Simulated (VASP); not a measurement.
Level of theory: PBE GGA with D3 dispersion (Becke-Johnson damping), VASP's PBE PAW potentials (set 64) (plane waves; VASP).

VASP ran on this input.

**POSCAR**
```
MoSe2 slab of MoSe2/Sc
1.0
  3.2900000000   0.0000000000   0.0000000000
 -1.6450000000   2.8492240000   0.0000000000
  0.0000000000   0.0000000000  18.3359400000
Mo Se
1 2
Direct
  0.6666670000   0.3333330000   0.5000000000
  0.3333330000   0.6666670000   0.5909670000
  0.3333330000   0.6666670000   0.4090330000
```

**KPOINTS**
```
Automatic mesh
0
Gamma
8 8 1
0 0 0
```

INCAR:
```
# general
SYSTEM  = MoSe2 slab of MoSe2/Sc
PREC    = Normal
ENCUT   = 350   # plane-wave cut-off (eV)
LREAL   = Auto
LASPH   = .TRUE.   # aspherical one-centre terms
SYMPREC = 1E-4

# electronic loop
EDIFF   = 1E-5   # SCF stop (eV)
NELM    = 100   # most electronic steps
NELMIN  = 4
ALGO    = Normal   # blocked Davidson
LMAXMIX = 4   # l cut-off of mixed one-centre charges

# smearing
ISMEAR  = 0
SIGMA   = 0.05

# functional
GGA     = PE
IVDW    = 12   # D3, Becke-Johnson

# ions
IBRION  = 2   # conjugate gradients
NSW     = 70   # most ionic steps
ISIF    = 2   # forces and stress, cell fixed
EDIFFG  = -0.03

# output
LWAVE   = .TRUE.
LCHARG  = .FALSE.

# other
LDIPOL  = .TRUE.
IDIPOL  = 3
DIPOL   = 0.5 0.5 0.5
```

POTCAR, in this order: Mo Se (PBE.64 set). Program: vasp_std.

The run wrote:

**OUTCAR**
```
 ion  position               nearest neighbor table
   1  0.667  0.333  0.500-   2 2.53   3 2.53   2 2.53   3 2.53   2 2.53   3 2.53
   2  0.333  0.667  0.591-   1 2.53   1 2.53   1 2.53
   3  0.333  0.667  0.409-   1 2.53   1 2.53   1 2.53
  LATTYP: Found a hexagonal cell.
 ALAT       =     3.2900000000
 C/A-ratio  =     5.5732340426
 Subroutine PRICEL returns:
 Original cell was already a primitive cell.
 Subroutine GETGRP returns: Found 12 space group operations
The static configuration has the point symmetry D_3h.
The dynamic configuration has the point symmetry D_3h.
 Subroutine INISYM returns: Found 12 space group operations
 Subroutine IBZKPT returns following result:
 Found     10 irreducible k-points:

 Following reciprocal coordinates:
            Coordinates               Weight
  0.000000  0.000000  0.000000      1.000000
  0.125000  0.000000  0.000000      6.000000
  0.250000  0.000000  0.000000      6.000000
  0.375000  0.000000  0.000000      6.000000
  0.500000  0.000000  0.000000      3.000000
  0.125000  0.125000  0.000000      6.000000
  0.250000  0.125000  0.000000     12.000000
...
```

### OSZICAR
```
       N       E                     dE             d eps       ncg     rms          rms(c)
DAV:   1     0.106965264032E+03    0.10697E+03   -0.52820E+03   260   0.759E+02
DAV:   2    -0.107363948867E+02   -0.11770E+03   -0.11406E+03   436   0.174E+02
DAV:   3    -0.208565788852E+02   -0.10120E+02   -0.10000E+02   345   0.610E+01
DAV:   4    -0.210248984776E+02   -0.16832E+00   -0.16749E+00   349   0.971E+00
DAV:   5    -0.210278472947E+02   -0.29488E-02   -0.29479E-02   318   0.113E+00    0.190E+01
DAV:   6    -0.203550495247E+02    0.67280E+00   -0.34368E+00   290   0.152E+01    0.558E+00
DAV:   7    -0.202301779400E+02    0.12487E+00   -0.31405E+00   305   0.147E+01    0.622E+00
DAV:   8    -0.199685463190E+02    0.26163E+00   -0.39495E-01   295   0.606E+00    0.101E+00
DAV:   9    -0.199675731153E+02    0.97320E-03   -0.68320E-02   295   0.191E+00    0.455E-01
DAV:  10    -0.199648146818E+02    0.27584E-02   -0.58192E-03   315   0.699E-01    0.863E-02
DAV:  11    -0.199643918724E+02    0.42281E-03   -0.66110E-04   333   0.198E-01    0.874E-02
DAV:  12    -0.199642804562E+02    0.11142E-03   -0.40552E-04   310   0.134E-01    0.590E-02
DAV:  13    -0.199643054809E+02   -0.25025E-04   -0.19993E-04   315   0.867E-02    0.227E-02
DAV:  14    -0.199644182064E+02   -0.11273E-03   -0.22077E-05   268   0.392E-02    0.149E-02
DAV:  15    -0.199644486749E+02   -0.30468E-04   -0.59362E-06   208   0.137E-02    0.888E-03
DAV:  16    -0.199644817819E+02   -0.33107E-04   -0.22503E-05   278   0.145E-02    0.337E-03
DAV:  17    -0.199645184025E+02   -0.36621E-04   -0.21082E-06   175   0.894E-03    0.547E-03
DAV:  18    -0.199645572868E+02   -0.38884E-04   -0.27190E-06   208   0.731E-03    0.156E-03
DAV:  19    -0.199645678151E+02   -0.10528E-04   -0.67490E-07   140   0.345E-03    0.659E-04
DAV:  20    -0.199645773599E+02   -0.95448E-05   -0.90488E-07   190   0.289E-03
   1 F= -.21005316E+02 E0= -.21005316E+02  d E =-.210053E+02
       N       E                     dE             d eps       ncg     rms          rms(c)
DAV:   1    -0.199660205875E+02   -0.14528E-02   -0.38366E-02   260   0.120E+00    0.134E-01
DAV:   2    -0.199661378710E+02   -0.11728E-03   -0.17192E-03   295   0.290E-01    0.106E-01
DAV:   3    -0.199661315958E+02    0.62752E-05   -0.45411E-05   310   0.616E-02    0.559E-02
DAV:   4    -0.199661348161E+02   -0.32203E-05   -0.38722E-05   248   0.541E-02
   2 F= -.21005789E+02 E0= -.21005789E+02  d E =-.473132E-03
```

**OUTCAR**
```
------------------------ aborting loop because EDIFF is reached ----------------------------------------
 Edisp (eV)   -1.03965
  FORCE on cell =-STRESS in cart. coord.  units (eV):
  Direction    XX          YY          ZZ          XY          YZ          ZX
  --------------------------------------------------------------------------------------
  Total      -0.31030    -0.31030    -0.07653     0.00000    -0.00000     0.00000
  in kB      -2.89242    -2.89242    -0.71333     0.00000    -0.00000     0.00000
  external pressure =       -2.17 kB  Pullay stress =        0.00 kB
  volume of cell :      171.88
      direct lattice vectors                 reciprocal lattice vectors
     3.290000000  0.000000000  0.000000000     0.303951368  0.175486378  0.000000000
    -1.645000000  2.849224000  0.000000000     0.000000000  0.350972756  0.000000000
     0.000000000  0.000000000 18.335940000     0.000000000  0.000000000  0.054537700
 POSITION                                       TOTAL-FORCE (eV/Angst)
 -----------------------------------------------------------------------------------
      1.64500      0.94974      9.16797        -0.000000      0.000000      0.000000
     -0.00000      1.89948     10.84062         0.000000     -0.000000      0.002646
     -0.00000      1.89948      7.49532         0.000000     -0.000000     -0.002646
 -----------------------------------------------------------------------------------
    total drift:                                0.001149     -0.000663      0.000000
  FREE ENERGIE OF THE ION-ELECTRON SYSTEM (eV)
  ---------------------------------------------------
  free  energy   TOTEN  =       -21.0057893475 eV

  energy  without entropy=      -21.0057893475  energy(sigma->0) =      -21.00578935

 reached required accuracy - stopping structural energy minimisation
```
(Selected blocks of OUTCAR.)

File CONTCAR:
```
MoSe2 slab of MoSe2/Sc
   1.00000000000000
     3.2900000000000000    0.0000000000000000    0.0000000000000000
    -1.6450000000000000    2.8492240000000000    0.0000000000000000
     0.0000000000000000    0.0000000000000000   18.3359400000000008
  Mo              Se
     1     2
Direct
     0.6666669999999968    0.3333330000000032    0.5000000000000000
     0.3333330000000032    0.6666669999999968    0.5912224881699004
     0.3333330000000032    0.6666669999999968    0.4087775118300996
```

File OUTCAR:
```
 val. band max:       -1.9282482220   @ k =   0.3750   0.2500   0.0000

 cond. band min:      -0.1739594181   @ k =   0.3750   0.2500   0.0000


 Fermi energy:        -1.6806865228

 k-point     1 :       0.0000    0.0000    0.0000
  band No.  band energies     occupation
      1     -16.0807      2.00000
      2     -15.1408      2.00000
      3      -7.2633      2.00000
      4      -3.9397      2.00000
      5      -3.9397      2.00000
      6      -3.7184      2.00000
      7      -2.9430      2.00000
      8      -2.9429      2.00000
      9      -2.1728      2.00000
     10       1.1070      0.00000
     11       1.1070      0.00000
     12       1.3232      0.00000
     13       1.3232      0.00000

 k-point     2 :       0.1250    0.0000    0.0000
  band No.  band energies     occupation
      1     -15.8746      2.00000
      2     -15.0155      2.00000
      3      -7.0100      2.00000
      4      -4.4585      2.00000
      5      -4.2514      2.00000
      6      -3.7249      2.00000
      7      -3.2713      2.00000
      8      -2.7810      2.00000
      9      -2.2454      2.00000
     10       0.5378      0.00000
     11       0.6193      0.00000
     12       1.0163      0.00000
     13       1.3914      0.00000

 k-point     3 :       0.2500    0.0000    0.0000
  band No.  band energies     occupation
      1     -15.3199      2.00000
      2     -14.6818      2.00000
      3      -6.5193      2.00000
      4      -5.4692      2.00000
      5      -5.1955      2.00000
      6      -3.9003      2.00000
      7      -3.1897      2.00000
      8      -3.1823      2.00000
      9      -2.6600      2.00000
     10      -0.0187      0.00000
     11       0.4570      0.00000
     12       0.7228      0.00000
     13       1.8599      0.00000

 k-point     4 :       0.3750    0.0000    0.0000
  band No.  band energies     occupation
      1     -14.6450      2.00000
      2     -14.2887      2.00000
      3      -7.0428      2.00000
...
```

The cell is a single layer of MoSe2 (cut from the 2H crystal) with vacuum. The 8×8 mesh misses the K point (1/3, 1/3, 0), where the layer's band edges lie. The printed band edges are those of a mesh point near K, so the gap between them is too wide. Spin–orbit coupling, which splits the valence band at K, is left out.
